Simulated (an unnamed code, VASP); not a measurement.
# Te2Mo: VASP beside the unnamed code, part 2 of 2

Wanted: the spread between two codes on one cell, functional and k mesh. The cell is taken from a series of runs on this material, whose earlier steps may have relaxed, scaled, displaced or heated it; both programs get it as it stands.

VASP 6.6.1 and the unnamed code.

So far: The structure; the unnamed code: zone-centre phonons, PBEsol.

### 3. VASP: zone-centre phonons, PBEsol

Level of this step: PBEsol, no spin polarisation; plane waves and PAW (Mo_sv, Te) (VASP).

The same cell, functional, mesh and smearing now go to VASP, with its own data sets.

Lines of VASP's logs that name or quote its potential files are left out.

INCAR reads:

```
SYSTEM = Te2Mo
PREC = Accurate
ENCUT = 500
EDIFF = 1E-08
NELM = 120
ISMEAR = 1
SIGMA = 0.2
LREAL = .FALSE.
ALGO = Normal
GGA = PS
NBANDS = 19
LASPH = .TRUE.
LORBIT = 11
LWAVE = .FALSE.
LCHARG = .FALSE.
ISIF = 2
IBRION = 8
GGA_COMPAT = .FALSE.
NELMDL = -8
KPAR = 2
```

POSCAR reads:

```
Te2Mo
1.0
    3.5667869402      0.0000000000      0.0000000000
   -1.7833934701      3.0889281001      0.0000000000
    0.0000000000      0.0000000000     30.4240000000
Mo Te
1 2
Direct
    0.0000000000      0.0000000000      0.3286878780
    0.3333333333      0.6666666667      0.3878514154
    0.6666666667      0.3333333333      0.2695243406
```

KPOINTS reads:

```
Automatic mesh
0
Gamma
15 15 1
0 0 0
```

The projector-augmented-wave data sets are Mo_sv and Te (PBE family, release 64).

Run with:

```bash
$ mpirun -np 2 vasp_std
```

Numbers of over 12 decimals in the logs are rounded to 6 here.

What it wrote:

```text
[banner, memory and clock lines left out]
running    2 mpi-ranks, on    1 nodes
 distrk:  each k-point on    1 cores,    2 groups
 distr:  one band on    1 cores,    1 groups

 POSCAR found type information on POSCAR MoTe
 POSCAR found :  2 types and       3 ions
|                                                                             |
|               ----> ADVICE to this user running VASP <----                  |
|                                                                             |
|     You enforced a specific xc type in the INCAR file but a different       |
|     [... a line on the potential file left out ...]
|     I HOPE YOU KNOW WHAT YOU ARE DOING!                                     |
|                                                                             |

 LDA part: xc-table for (Slater+PW92), standard interpolation
 POSCAR, INCAR and KPOINTS ok, starting setup
 FFT: planning ... GRIDC
 FFT: planning ... GRID_SOFT
 FFT: planning ... GRID
 WAVECAR not read
 entering main loop
       N       E                     dE             d eps       ncg     rms          rms(c)
DAV:   1     0.127639270421E+03    0.12764E+03   -0.11736E+04  1458   0.954E+02
DAV:   2    -0.880897723522E+01   -0.13645E+03   -0.13450E+03  1423   0.189E+02
DAV:   3    -0.195725777313E+02   -0.10764E+02   -0.10697E+02  1462   0.467E+01
DAV:   4    -0.197984158204E+02   -0.22584E+00   -0.22370E+00  1540   0.703E+00
DAV:   5    -0.198009320352E+02   -0.25162E-02   -0.25156E-02  1383   0.817E-01
DAV:   6    -0.198010040535E+02   -0.72018E-04   -0.72017E-04  1561   0.113E-01
DAV:   7    -0.198010049561E+02   -0.90254E-06   -0.90232E-06  1383   0.129E-02
DAV:   8    -0.198010049827E+02   -0.26673E-07   -0.26100E-07  1580   0.169E-03    0.151E+01
DAV:   9    -0.193754550545E+02    0.42555E+00   -0.60288E+00  1035   0.133E+01    0.631E+00
DAV:  10    -0.193880464190E+02   -0.12591E-01   -0.68388E+00  1105   0.118E+01    0.488E+00
DAV:  11    -0.190279721215E+02    0.36007E+00   -0.18151E+00  1081   0.654E+00    0.136E+00
DAV:  12    -0.190310612743E+02   -0.30892E-02   -0.13448E-01  1264   0.192E+00    0.831E-01
DAV:  13    -0.190241556735E+02    0.69056E-02   -0.37845E-02  1133   0.109E+00    0.195E-01
DAV:  14    -0.190241283219E+02    0.27352E-04   -0.10771E-03  1287   0.195E-01    0.940E-02
[...]
DAV:  24    -0.190247451147E+02   -0.45640E-05   -0.12840E-07  1083   0.971E-04    0.732E-04
DAV:  25    -0.190247473716E+02   -0.22569E-05   -0.31860E-08  1020   0.700E-04    0.509E-04
DAV:  26    -0.190247487062E+02   -0.13346E-05   -0.16791E-08  1042   0.418E-04    0.465E-04
DAV:  27    -0.190247490146E+02   -0.30834E-06    0.67801E-10   955   0.198E-04    0.139E-04
DAV:  28    -0.190247491739E+02   -0.15932E-06    0.12138E-09   887   0.167E-04    0.113E-04
DAV:  29    -0.190247492103E+02   -0.36414E-07    0.28364E-09   809   0.460E-05    0.595E-05
DAV:  30    -0.190247492265E+02   -0.16197E-07    0.29254E-09   720   0.281E-05    0.125E-05
DAV:  31    -0.190247492303E+02   -0.38340E-08    0.29831E-09   663   0.136E-05
   1 F= -.19024749E+02 E0= -.19026484E+02  d E =0.520443E-02
 Linear response reoptimize wavefunctions to high precision
DAV:   1    -0.190247492316E+02   -0.12324E-08    0.30004E-09   784   0.101E-05
DAV:   2    -0.190247492317E+02   -0.85493E-10    0.30070E-09   624   0.295E-06
DAV:   3    -0.190247492316E+02    0.50932E-10    0.30014E-09   618   0.143E-06
 Linear response DOF=           4
 Linear response progress:
  Degree of freedom:   1/  4
       N       E                     dE             d eps       ncg     rms          rms(c)
RMM:   1    -0.784947387277E+00   -0.78495E+00    0.41394E+00  2601   0.211E+01
RMM:   2    -0.583596480308E+00    0.20135E+00   -0.31115E-01  3678   0.377E+00    0.110E-01
RMM:   3    -0.584399993701E+00   -0.80351E-03   -0.55792E-03  4700   0.496E-01    0.572E-02
RMM:   4    -0.583829994505E+00    0.57000E-03   -0.48230E-04  5303   0.133E-01    0.220E-02
RMM:   5    -0.583671028983E+00    0.15897E-03   -0.76062E-05  5482   0.442E-02    0.477E-03
RMM:   6    -0.583704995667E+00   -0.33967E-04   -0.15900E-05  5281   0.155E-02    0.238E-03
RMM:   7    -0.583714008678E+00   -0.90130E-05   -0.31837E-06  5326   0.710E-03    0.114E-03
RMM:   8    -0.583729615420E+00   -0.15607E-04   -0.15598E-06  5081   0.378E-03    0.488E-04
RMM:   9    -0.583731044888E+00   -0.14295E-05   -0.18589E-06  5437   0.173E-03    0.739E-05
RMM:  10    -0.583731343705E+00   -0.29882E-06   -0.47157E-07  5935   0.891E-04    0.945E-05
RMM:  11    -0.583731540904E+00   -0.19720E-06   -0.40635E-07  5909   0.468E-04    0.962E-05
RMM:  12    -0.583732343366E+00   -0.80246E-06   -0.23953E-07  5088   0.305E-04    0.784E-05
RMM:  13    -0.583736139731E+00   -0.37964E-05   -0.27296E-07  4827   0.423E-04    0.116E-04
RMM:  14    -0.583734007605E+00    0.21321E-05   -0.14998E-07  4623   0.236E-04    0.280E-05
RMM:  15    -0.583733370781E+00    0.63682E-06   -0.87918E-08  5201   0.121E-04    0.792E-06
RMM:  16    -0.583733517340E+00   -0.14656E-06   -0.74060E-08  4969   0.506E-05    0.625E-06
RMM:  17    -0.583733571254E+00   -0.53913E-07   -0.59207E-08  5248   0.256E-05    0.524E-06
RMM:  18    -0.583733517749E+00    0.53504E-07   -0.36552E-08  5454   0.182E-05    0.258E-06
RMM:  19    -0.583733471055E+00    0.46694E-07   -0.36735E-08  5661   0.129E-05    0.646E-07
RMM:  20    -0.583733458938E+00    0.12117E-07   -0.26044E-08  5383   0.728E-06    0.415E-07
RMM:  21    -0.583733455332E+00    0.36060E-08   -0.37913E-09  3444   0.431E-06    0.563E-07
 first order change of Fermi-energy   0.61117E-03
 force on displaced ion       1 direction 1 :  -7.039   0.000   0.000
 Linear response progress:
  Degree of freedom:   2/  4
       N       E                     dE             d eps       ncg     rms          rms(c)
RMM:   1    -0.903402198813E+00   -0.90340E+00    0.48759E+00  1074   0.218E+01
RMM:   2    -0.712738992377E+00    0.19066E+00   -0.31583E-01  1572   0.362E+00    0.143E-01
RMM:   3    -0.712649549855E+00    0.89443E-04   -0.50150E-03  1948   0.483E-01    0.788E-02
RMM:   4    -0.711814447129E+00    0.83510E-03   -0.47686E-04  2277   0.147E-01    0.456E-02
RMM:   5    -0.711476887745E+00    0.33756E-03   -0.84246E-05  2233   0.511E-02    0.131E-02
RMM:   6    -0.711488566901E+00   -0.11679E-04   -0.25629E-05  2160   0.216E-02    0.722E-03
RMM:   7    -0.711500147828E+00   -0.11581E-04   -0.39338E-06  2066   0.110E-02    0.426E-03
RMM:   8    -0.711510806750E+00   -0.10659E-04   -0.33374E-06  2173   0.506E-03    0.266E-03
RMM:   9    -0.711514446300E+00   -0.36395E-05    0.65722E-07  2062   0.256E-03    0.102E-03
RMM:  10    -0.711515892813E+00   -0.14465E-05   -0.62486E-07  2141   0.140E-03    0.337E-04
RMM:  11    -0.711517683470E+00   -0.17907E-05   -0.15873E-07  2211   0.844E-04    0.792E-05
RMM:  12    -0.711518645174E+00   -0.96170E-06   -0.66857E-07  2212   0.568E-04    0.456E-05
RMM:  13    -0.711519857462E+00   -0.12123E-05    0.18007E-07  2168   0.461E-04    0.144E-04
RMM:  14    -0.711519200667E+00    0.65679E-06   -0.17947E-07  1977   0.263E-04    0.587E-05
RMM:  15    -0.711519002894E+00    0.19777E-06   -0.20438E-07  2066   0.177E-04    0.128E-05
RMM:  16    -0.711519052920E+00   -0.50026E-07   -0.21410E-08  2127   0.100E-04    0.884E-06
RMM:  17    -0.711519100019E+00   -0.47098E-07   -0.11268E-08  2172   0.518E-05    0.536E-06
RMM:  18    -0.711519191617E+00   -0.91598E-07   -0.76289E-09  2301   0.363E-05    0.174E-06
RMM:  19    -0.711519216296E+00   -0.24679E-07   -0.10733E-08  2364   0.219E-05    0.135E-06
RMM:  20    -0.711519246264E+00   -0.29969E-07    0.75798E-10  2269   0.156E-05    0.159E-06
RMM:  21    -0.711519243749E+00    0.25152E-08    0.70161E-09  1891   0.894E-06    0.560E-07
 first order change of Fermi-energy  -0.34840E-02
 force on displaced ion       1 direction 3 :   0.000   0.000 -16.482
 Linear response progress:
  Degree of freedom:   3/  4
       N       E                     dE             d eps       ncg     rms          rms(c)
RMM:   1    -0.411421410506E-01   -0.41142E-01   -0.78181E-03 10631   0.932E-01
RMM:   2    -0.377668928438E-01    0.33752E-02   -0.42378E-03  7316   0.307E-01    0.710E-02
RMM:   3    -0.378292246160E-01   -0.62332E-04   -0.29369E-04  7335   0.785E-02    0.413E-02
RMM:   4    -0.378370410152E-01   -0.78164E-05   -0.23620E-05  7682   0.249E-02    0.258E-02
RMM:   5    -0.378501844652E-01   -0.13143E-04   -0.10614E-05  7152   0.166E-02    0.278E-03
RMM:   6    -0.378435643679E-01    0.66201E-05    0.24175E-07  7869   0.441E-03    0.869E-04
RMM:   7    -0.378402439157E-01    0.33205E-05    0.19066E-07  7791   0.114E-03    0.609E-04
RMM:   8    -0.378397507494E-01    0.49317E-06   -0.25031E-08  7271   0.466E-04    0.448E-04
RMM:   9    -0.378394795132E-01    0.27124E-06   -0.25947E-09  7256   0.256E-04    0.854E-05
RMM:  10    -0.378394397021E-01    0.39811E-07   -0.10180E-09  8341   0.774E-05    0.429E-05
RMM:  11    -0.378394287111E-01    0.10991E-07   -0.86303E-09  7498   0.225E-05    0.717E-06
RMM:  12    -0.378394196398E-01    0.90713E-08   -0.38569E-09  7777   0.822E-06    0.355E-06
 first order change of Fermi-energy   0.17204E-03
 force on displaced ion       2 direction 1 :  -4.723  -0.000  -0.001
 Linear response progress:
  Degree of freedom:   4/  4
       N       E                     dE             d eps       ncg     rms          rms(c)
RMM:   1    -0.894401825167E-01   -0.89440E-01    0.20127E-02  2498   0.108E+00
RMM:   2    -0.849598949037E-01    0.44803E-02   -0.62280E-03  1770   0.360E-01    0.176E-01
RMM:   3    -0.849018032752E-01    0.58092E-04   -0.10228E-03  1607   0.170E-01    0.163E-01
RMM:   4    -0.848499554968E-01    0.51848E-04   -0.19379E-04  1608   0.804E-02    0.105E-01
RMM:   5    -0.848858776451E-01   -0.35922E-04   -0.96493E-05  1603   0.567E-02    0.906E-02
RMM:   6    -0.848771446322E-01    0.87330E-05   -0.83210E-05  1597   0.557E-02    0.904E-03
RMM:   7    -0.848787141335E-01   -0.15695E-05   -0.80749E-06  1822   0.149E-02    0.847E-03
RMM:   8    -0.848788210045E-01   -0.10687E-06   -0.49586E-07  1831   0.297E-03    0.915E-03
RMM:   9    -0.848754498073E-01    0.33712E-05   -0.48474E-07  1609   0.437E-03    0.862E-03
 first order change of Fermi-energy  -0.25847E+00
 force on displaced ion       2 direction 3 :   0.000  -0.000  -9.986
 Linear response finished
```

Parts of OUTCAR (step 3):

```text
ion  position               nearest neighbor table
   1  0.000  0.000  0.329-   3 2.74   2 2.74   3 2.74   3 2.74   2 2.74   2 2.74
   2  0.333  0.667  0.388-   1 2.74   1 2.74   1 2.74
   3  0.667  0.333  0.270-   1 2.74   1 2.74   1 2.74

  LATTYP: Found a hexagonal cell.
 ALAT       =     3.5667869402
 C/A-ratio  =     8.5298058197

 Subroutine GETGRP returns: Found 12 space group operations
 (whereof  6 operations were pure point group operations)

The static configuration has the point symmetry C_3v.
 The point group associated with its full space group is D_3d.

 Found     27 irreducible k-points:

   k-points           NKPTS =     27   k-points in BZ     NKDIM =     27   number of bands    NBANDS=     19

   dimension x,y,z NGX =    28 NGY =   28 NGZ =  224
   dimension x,y,z NGXF=    56 NGYF=   56 NGZF=  448

   ENCUT  =  500.0 eV  36.75 Ry    6.06 a.u.   6.50  6.50 55.47*2*pi/ulx,y,z

   NELECT =      26.0000    total number of electrons

 k-points in reciprocal lattice and weights: Automatic mesh
   0.00000000  0.00000000  0.00000000       0.004
   0.06666667 -0.00000000  0.00000000       0.027
   0.13333333  0.00000000  0.00000000       0.027
   0.20000000 -0.00000000  0.00000000       0.027
   0.26666667  0.00000000  0.00000000       0.027
   0.33333333 -0.00000000  0.00000000       0.027
   0.40000000  0.00000000  0.00000000       0.027
   0.46666667 -0.00000000  0.00000000       0.027
   0.06666667  0.06666667  0.00000000       0.027
[...]
0.33333333  0.26666667  0.00000000       0.053
   0.33333333  0.33333333  0.00000000       0.009

 average (electrostatic) potential at core
       1 -83.3426       2 -96.0057       3 -96.0057

  Total       -2.0366404     -2.0366404      0.0858050      0.0000000      0.0000000     -0.0000000
  in kB       -9.7347245     -9.7347245      0.4101306      0.0000000      0.0000000     -0.0000000
  external PRESSURE =      -6.3531061 kB  Pullay stress =       0.0000000 kB

  energy-cutoff  :      500.00
  volume of cell :      335.20
      direct lattice vectors                 reciprocal lattice vectors
     3.566786940  0.000000000  0.000000000     0.280364377  0.161868449  0.000000000
    -1.783393470  3.088928100  0.000000000     0.000000000  0.323736898  0.000000000
     0.000000000  0.000000000 30.424000000     0.000000000  0.000000000  0.032868788

 POSITION                                       TOTAL-FORCE (eV/Angst)
 -----------------------------------------------------------------------------------
      0.00000      0.00000     10.00000        -0.000000     -0.000000      0.000000
     -0.00000      2.05929     11.79999         0.000000      0.000000      0.026019
      1.78339      1.02964      8.20001        -0.000000     -0.000000     -0.026019
 -----------------------------------------------------------------------------------
    total drift:                               -0.000000     -0.000000      0.000030

 Eigenvectors and eigenvalues of the dynamical matrix
 ----------------------------------------------------

   1 f  =    7.595237 THz    47.722281 2PiTHz  253.349833 cm-1    31.411362 meV
             X         Y         Z           dx          dy          dz
      0.000000  0.000000 10.000000    -0.000000    0.000000   -0.853121
     -0.000000  2.059285 11.799991    -0.000000    0.000000    0.368907
      1.783393  1.029643  8.200009     0.000000   -0.000000    0.368907

   2 f  =    4.967587 THz    31.212268 2PiTHz  165.700857 cm-1    20.544279 meV
             X         Y         Z           dx          dy          dz
      0.000000  0.000000 10.000000    -0.000497    0.852452   -0.000000
     -0.000000  2.059285 11.799991     0.000215   -0.369680    0.000000
      1.783393  1.029643  8.200009     0.000215   -0.369680   -0.000000

   3 f  =    4.967587 THz    31.212268 2PiTHz  165.700857 cm-1    20.544279 meV
             X         Y         Z           dx          dy          dz
      0.000000  0.000000 10.000000     0.852452    0.000497    0.000000
     -0.000000  2.059285 11.799991    -0.369680   -0.000215   -0.000000
      1.783393  1.029643  8.200009    -0.369680   -0.000215    0.000000

   4 f  =    4.749032 THz    29.839046 2PiTHz  158.410646 cm-1    19.640408 meV
             X         Y         Z           dx          dy          dz
      0.000000  0.000000 10.000000     0.000000   -0.000000    0.000000
     -0.000000  2.059285 11.799991    -0.000000    0.000000    0.707107
      1.783393  1.029643  8.200009    -0.000000    0.000000   -0.707107

   5 f  =    3.368639 THz    21.165784 2PiTHz  112.365705 cm-1    13.931566 meV
             X         Y         Z           dx          dy          dz
      0.000000  0.000000 10.000000    -0.000000    0.000000    0.000000
     -0.000000  2.059285 11.799991     0.001462   -0.707105    0.000000
      1.783393  1.029643  8.200009    -0.001462    0.707105    0.000000

   6 f  =    3.368639 THz    21.165784 2PiTHz  112.365705 cm-1    13.931566 meV
             X         Y         Z           dx          dy          dz
      0.000000  0.000000 10.000000     0.000000    0.000000    0.000000
     -0.000000  2.059285 11.799991    -0.707105   -0.001462    0.000000
      1.783393  1.029643  8.200009     0.707105    0.001462    0.000000

   7 f/i=    0.000567 THz     0.003562 2PiTHz    0.018908 cm-1     0.002344 meV
             X         Y         Z           dx          dy          dz
      0.000000  0.000000 10.000000    -0.349568   -0.388752   -0.000000
     -0.000000  2.059285 11.799991    -0.403038   -0.448216   -0.000000
      1.783393  1.029643  8.200009    -0.403038   -0.448216   -0.000000

   8 f/i=    0.000567 THz     0.003562 2PiTHz    0.018908 cm-1     0.002344 meV
             X         Y         Z           dx          dy          dz
      0.000000  0.000000 10.000000    -0.388752    0.349568   -0.000000
     -0.000000  2.059285 11.799991    -0.448216    0.403038   -0.000000
      1.783393  1.029643  8.200009    -0.448216    0.403038   -0.000000

   9 f/i=    0.008868 THz     0.055720 2PiTHz    0.295810 cm-1     0.036676 meV
             X         Y         Z           dx          dy          dz
      0.000000  0.000000 10.000000    -0.000000   -0.000000    0.521713
     -0.000000  2.059285 11.799991    -0.000000   -0.000000    0.603248
      1.783393  1.029643  8.200009    -0.000000   -0.000000    0.603248

 ELASTIC MODULI CONTR FROM IONIC RELAXATION (kBar)
 Direction    XX          YY          ZZ          XY          YZ          ZX
 --------------------------------------------------------------------------------
 XX         -99.6067    -59.5176   -167.1173      0.0000     62.2702     -0.0000
 YY         -59.5176    -99.6067   -167.1173     -0.0000    -62.2702      0.0000
 ZZ        -167.1173   -167.1173   -351.0234     -0.0000     -0.0000      0.0000
 XY           0.0000     -0.0000     -0.0000    -20.0446     -0.0000     53.8402
 YZ          62.2702    -62.2702     -0.0000     -0.0000   -193.4477      0.0000
 ZX          -0.0000      0.0000      0.0000     53.8402      0.0000   -144.6161
 --------------------------------------------------------------------------------
```

### 4. Differences

Known differences besides the potentials themselves: the unnamed code cuts the interaction across the vacuum, VASP repeats the sheet without a dipole correction; the data sets hold 46 valence electrons in the unnamed code (on its PAW soft_1 files) and 26 in VASP; the cutoff is 420 eV in the unnamed code and 500 eV in VASP; the unnamed code makes its cores anew for this functional, VASP keeps those of its PBE data sets. Total energies have different zeros and are not compared.

Both answers:

```csv
quantity,unnamed code,VASP,difference
optical mode 1 to 2 (cm⁻¹),112.3,112.4,-0.06 %
optical mode 3 (cm⁻¹),157.1,158.4,-0.86 %
optical mode 4 to 5 (cm⁻¹),165.8,165.7,+0.07 %
optical mode 6 (cm⁻¹),252.7,253.3,-0.27 %
```

Modes are paired by rising frequency, not by their patterns, so a pair may set unlike modes beside each other; they are those without the splitting of longitudinal modes. Where the cell holds vacuum, a pressure given here is an average over it and none of the material.

### 5. What came out

```
r.m.s. difference of the optical zone-centre modes, each program's sorted by frequency (zone-centre phonons, PBEsol) : 0.63 cm⁻¹
difference in optical mode 3 (zone-centre phonons, PBEsol)                                                           : -0.9 %
```

The r.m.s. difference of the optical zone-centre modes, each program's sorted by frequency is 0.63 cm⁻¹ (zone-centre phonons, PBEsol). The data sets hold unlike numbers of valence electrons (46 in the unnamed code and 26 in VASP), so part of the differences may come from the potentials. Among the rows given in per cent, the largest difference of the zone-centre phonons, PBEsol pair is in optical mode 3, -0.9 %. How closely two codes agree says nothing of how well the functional describes the real material.

[Lines on the potential files, build, host, timing and source positions are cut from VASP's logs without a mark.]

[Logs are printed without paths, hosts, clocks, repeated set-up lines and the standing remarks that a program may print on its own settings, such as how far it seeks lower states.]

[Hosts, paths, dates, database ids (printed as entryN), source tags and the programs' standing remarks are cut or masked in the printed files.]

[VASP runs that did not converge can be left out without a line of their own.]
